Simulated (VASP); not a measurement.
Method: PBEsol GGA, VASP's PBE PAW potentials (set 64) (plane waves; VASP).

A VASP calculation is set up with these files.

### KPOINTS
```
kpoints
0
gamma
 10 10 10
0 0 0
```

### POSCAR
```
Bi
1
    4.0941310873    -2.2616653111    -0.0157056326
    4.0941310873     2.2616653111    -0.0157056326
    2.8590103159     0.0000000000     3.7018030782
Bi
2
Direct
  0.2366323666   0.2366323666   0.2366323666
  0.7633676334   0.7633676334   0.7633676334
```

### INCAR
```
LWAVE = .FALSE.
LASPH = .TRUE.   ! aspherical one-centre terms
ALGO = Normal
SYSTEM = Bi
ISIF = 3
NSW = 40
LMAXMIX = 4
NELM = 100
IBRION = 2   ! conjugate gradients
EDIFF = 1E-6   ! SCF stop (eV)
EDIFFG = -0.02   ! ionic stop
SIGMA = 0.1
LREAL = .FALSE.
PREC = Accurate
ENCUT = 500
GGA = PS   ! PBEsol
LCHARG = .FALSE.
ISMEAR = 1
PSTRESS = 50   ! kbar
```

POTCAR, in this order: Bi_d (PBE.64 set). Program: vasp_std.

The run wrote:

OSZICAR:
```
...
DAV:   4    -0.858378724517E+01   -0.77746E+00   -0.77590E+00  4907   0.310E+01
DAV:   5    -0.862447629037E+01   -0.40689E-01   -0.40688E-01  5967   0.637E+00    0.105E+00
DAV:   6    -0.861333395821E+01    0.11142E-01   -0.22522E-02  5239   0.182E+00    0.611E-01
DAV:   7    -0.860893308704E+01    0.44009E-02   -0.15162E-02  5450   0.159E+00    0.120E-01
DAV:   8    -0.860888306841E+01    0.50019E-04   -0.17809E-03  4846   0.582E-01    0.164E-02
DAV:   9    -0.860888266848E+01    0.39994E-06   -0.10345E-04  5558   0.125E-01    0.101E-02
DAV:  10    -0.860888222424E+01    0.44424E-06   -0.90401E-06  5256   0.330E-02
   1 F= -.64631397E+01 E0= -.64632174E+01  d E =-.646314E+01
       N       E                     dE             d eps       ncg     rms          rms(c)
DAV:   1    -0.181208474526E+02   -0.95120E+01   -0.23111E+02  4831   0.211E+02    0.171E+01
DAV:   2    -0.946604924633E+01    0.86548E+01   -0.20039E+01  4783   0.819E+01    0.623E+00
DAV:   3    -0.825931985772E+01    0.12067E+01   -0.51759E+00  5661   0.360E+01    0.670E-01
DAV:   4    -0.827628772784E+01   -0.16968E-01   -0.15889E-01  4606   0.319E+00    0.325E-01
DAV:   5    -0.828888193187E+01   -0.12594E-01   -0.22243E-02  5104   0.129E+00    0.178E-01
DAV:   6    -0.829071790602E+01   -0.18360E-02   -0.31785E-03  5687   0.398E-01    0.473E-02
DAV:   7    -0.829079477012E+01   -0.76864E-04   -0.26196E-04  4914   0.181E-01    0.120E-02
DAV:   8    -0.829080815381E+01   -0.13384E-04   -0.42097E-05  4755   0.530E-02    0.413E-03
DAV:   9    -0.829081033525E+01   -0.21814E-05   -0.49222E-06  3682   0.209E-02    0.128E-03
DAV:  10    -0.829081025892E+01    0.76326E-07   -0.21060E-07  2363   0.629E-03
   2 F= -.64604746E+01 E0= -.64604751E+01  d E =0.266508E-02
       N       E                     dE             d eps       ncg     rms          rms(c)
DAV:   1    -0.107079437935E+02   -0.24171E+01   -0.66994E+01  4846   0.149E+02    0.757E+00
DAV:   2    -0.890383570493E+01    0.18041E+01   -0.33977E+00  4765   0.314E+01    0.321E+00
DAV:   3    -0.853265857187E+01    0.37118E+00   -0.17554E+00  5660   0.198E+01    0.410E-01
DAV:   4    -0.853257782306E+01    0.80749E-04   -0.48060E-02  4629   0.253E+00    0.163E-01
DAV:   5    -0.853363687923E+01   -0.10591E-02   -0.11108E-02  5741   0.129E+00    0.158E-01
DAV:   6    -0.853323901930E+01    0.39786E-03   -0.26328E-03  5799   0.806E-01    0.327E-02
DAV:   7    -0.853320762047E+01    0.31399E-04   -0.20346E-04  5404   0.198E-01    0.654E-03
DAV:   8    -0.853321052622E+01   -0.29058E-05   -0.12173E-05  5703   0.244E-02    0.808E-04
DAV:   9    -0.853321067286E+01   -0.14664E-06   -0.16206E-07  2276   0.444E-03
   3 F= -.65531339E+01 E0= -.65531686E+01  d E =-.899943E-01
       N       E                     dE             d eps       ncg     rms          rms(c)
DAV:   1    -0.853097030798E+01    0.22402E-02   -0.27298E-02  4843   0.273E+00    0.162E-01
DAV:   2    -0.853014239529E+01    0.82791E-03   -0.15522E-03  4774   0.663E-01    0.663E-02
DAV:   3    -0.852999124488E+01    0.15115E-03   -0.69159E-04  5654   0.406E-01    0.707E-03
DAV:   4    -0.852999362485E+01   -0.23800E-05   -0.16015E-05  4444   0.430E-02    0.342E-03
DAV:   5    -0.852999642033E+01   -0.27955E-05   -0.42455E-06  4181   0.217E-02    0.269E-03
DAV:   6    -0.852999669256E+01   -0.27223E-06   -0.48660E-07  2210   0.120E-02
   4 F= -.65531432E+01 E0= -.65531767E+01  d E =-.900035E-01
       N       E                     dE             d eps       ncg     rms          rms(c)
DAV:   1    -0.852922589276E+01    0.77053E-03   -0.38432E+00  5089   0.152E+01    0.590E-01
DAV:   2    -0.853211401527E+01   -0.28881E-02   -0.15201E-01  5537   0.394E+00    0.337E-01
DAV:   3    -0.852897679910E+01    0.31372E-02   -0.27299E-02  5525   0.255E+00    0.963E-02
DAV:   4    -0.852890385803E+01    0.72941E-04   -0.23842E-03  4681   0.684E-01    0.433E-02
DAV:   5    -0.852891050161E+01   -0.66436E-05   -0.24824E-04  5999   0.215E-01    0.117E-02
DAV:   6    -0.852891168265E+01   -0.11810E-05   -0.33426E-05  5778   0.792E-02    0.538E-03
DAV:   7    -0.852891178078E+01   -0.98130E-07   -0.27222E-06  3099   0.300E-02
   5 F= -.65631447E+01 E0= -.65631845E+01  d E =-.100015E-01
       N       E                     dE             d eps       ncg     rms          rms(c)
DAV:   1    -0.851117390771E+01    0.17738E-01   -0.14160E+01  4888   0.284E+01    0.113E+00
DAV:   2    -0.852805567998E+01   -0.16882E-01   -0.61766E-01  5039   0.774E+00    0.668E-01
DAV:   3    -0.851574965702E+01    0.12306E-01   -0.10210E-01  5520   0.497E+00    0.177E-01
DAV:   4    -0.851558979155E+01    0.15987E-03   -0.87726E-03  4648   0.128E+00    0.833E-02
DAV:   5    -0.851560911392E+01   -0.19322E-04   -0.99806E-04  6024   0.417E-01    0.238E-02
DAV:   6    -0.851561281632E+01   -0.37024E-05   -0.12481E-04  5741   0.158E-01    0.118E-02
DAV:   7    -0.851561269072E+01    0.12560E-06   -0.12396E-05  5102   0.624E-02    0.226E-03
DAV:   8    -0.851561301317E+01   -0.32245E-06   -0.85212E-07  2276   0.133E-02
   6 F= -.65713886E+01 E0= -.65715672E+01  d E =-.182454E-01
       N       E                     dE             d eps       ncg     rms          rms(c)
DAV:   1    -0.851419323911E+01    0.14195E-02   -0.94912E-02  5948   0.246E+00    0.986E-02
DAV:   2    -0.851403072476E+01    0.16251E-03   -0.18612E-03  5461   0.553E-01    0.477E-02
DAV:   3    -0.851395893299E+01    0.71792E-04   -0.38096E-04  5565   0.301E-01    0.103E-02
DAV:   4    -0.851396151565E+01   -0.25827E-05   -0.35967E-05  4549   0.720E-02    0.462E-03
DAV:   5    -0.851396217553E+01   -0.65987E-06   -0.13687E-06  2954   0.218E-02
   7 F= -.65714419E+01 E0= -.65716255E+01  d E =-.182988E-01
       N       E                     dE             d eps       ncg     rms          rms(c)
DAV:   1    -0.857585729172E+01   -0.61896E-01   -0.13038E+00  4927   0.180E+01    0.107E+00
DAV:   2    -0.854212458355E+01    0.33733E-01   -0.74414E-02  4952   0.463E+00    0.473E-01
DAV:   3    -0.853436591994E+01    0.77587E-02   -0.31604E-02  5796   0.280E+00    0.828E-02
DAV:   4    -0.853432843779E+01    0.37482E-04   -0.18874E-03  4748   0.530E-01    0.296E-02
DAV:   5    -0.853431932331E+01    0.91145E-05   -0.27759E-04  6085   0.256E-01    0.187E-02
DAV:   6    -0.853431568405E+01    0.36393E-05   -0.38478E-05  5701   0.114E-01    0.160E-03
DAV:   7    -0.853431540423E+01    0.27983E-06   -0.23466E-06  2879   0.223E-02
   8 F= -.65716675E+01 E0= -.65718256E+01  d E =-.225574E-03
       N       E                     dE             d eps       ncg     rms          rms(c)
DAV:   1    -0.853367762391E+01    0.63806E-03   -0.23597E-01  4930   0.751E+00    0.459E-01
DAV:   2    -0.852742508441E+01    0.62525E-02   -0.13778E-02  4819   0.199E+00    0.203E-01
DAV:   3    -0.852602111139E+01    0.14040E-02   -0.57280E-03  5786   0.120E+00    0.356E-02
DAV:   4    -0.852602533095E+01   -0.42196E-05   -0.34352E-04  4710   0.221E-01    0.125E-02
DAV:   5    -0.852602861289E+01   -0.32819E-05   -0.47814E-05  6062   0.103E-01    0.772E-03
DAV:   6    -0.852602784783E+01    0.76506E-06   -0.64413E-06  4430   0.458E-02
   9 F= -.65720245E+01 E0= -.65721972E+01  d E =-.582541E-03
       N       E                     dE             d eps       ncg     rms          rms(c)
DAV:   1    -0.852681008714E+01   -0.78147E-03   -0.14181E-01  4822   0.360E+00    0.296E-01
DAV:   2    -0.852480783312E+01    0.20023E-02   -0.64066E-03  4780   0.146E+00    0.176E-01
DAV:   3    -0.852370237941E+01    0.11055E-02   -0.24898E-03  5909   0.999E-01    0.292E-02
DAV:   4    -0.852374403669E+01   -0.41657E-04   -0.66598E-04  4810   0.366E-01    0.135E-02
DAV:   5    -0.852374472855E+01   -0.69186E-06   -0.26507E-05  6529   0.849E-02    0.328E-03
DAV:   6    -0.852374379818E+01    0.93037E-06   -0.61258E-06  4585   0.371E-02
  10 F= -.65723434E+01 E0= -.65724839E+01  d E =-.318917E-03
```

### OUTCAR
```
------------------------ aborting loop because EDIFF is reached ----------------------------------------
  FORCE on cell =-STRESS in cart. coord.  units (eV):
  Direction    XX          YY          ZZ          XY          YZ          ZX
  --------------------------------------------------------------------------------------
  Total        1.9165614      1.9555956      1.9512875      0.0000000      0.0000000     -0.0129693
  in kB       49.1073346     50.1074931     49.9971070      0.0000000      0.0000000     -0.3323080
  external PRESSURE =      -0.2626884 kB  Pullay stress =      50.0000000 kB
  volume of cell :       62.53
      direct lattice vectors                 reciprocal lattice vectors
     3.907620690 -2.210667264 -0.046646486     0.126815473 -0.226176055 -0.095467716
     3.907620690  2.210667264 -0.046646486     0.126815473  0.226176055 -0.095467716
     2.700350380  0.000000000  3.587036804     0.003298263  0.000000000  0.276298680
 POSITION                                       TOTAL-FORCE (eV/Angst)
 -----------------------------------------------------------------------------------
      2.53354      0.00000      0.84175         0.001102      0.000000      0.000366
      7.98205      0.00000      2.65199        -0.001102     -0.000000     -0.000366
 -----------------------------------------------------------------------------------
    total drift:                                0.000000      0.000000      0.000000
  FREE ENERGIE OF THE ION-ELECTRON SYSTEM (eV)
  ---------------------------------------------------
  free  energy   TOTEN  =        -8.5237437982 eV

  energy  without entropy=       -8.5241651498  energy(sigma->0) =       -8.52388425
  enthalpy is  TOTEN    =        -6.5723434037 eV   P V=        1.9514003945

 reached required accuracy - stopping structural energy minimisation
```
(Selected blocks of OUTCAR.)

File CONTCAR:
```
Bi
   1.00000000000000
     3.9076206896725370   -2.2106672635300963   -0.0466464859646389
     3.9076206896725370    2.2106672635300963   -0.0466464859646389
     2.7003503801936373    0.0000000000000000    3.5870368043160088
  Bi
     2
Direct
     0.2409317128365614    0.2409317128365614    0.2409317128701882
     0.7590682871634384    0.7590682871634384    0.7590682871298119
```

Energy and stress use the plane-wave basis of the starting cell.

The compound is Bi in the a7 structure. This run relaxes it under an external pressure of 5 GPa, without spin–orbit coupling. Real bismuth has already changed to other phases at this pressure, so the a7 cell here is a hypothetical continuation of the ambient phase. Symmetry was kept, so distortions that lower it aren't found.
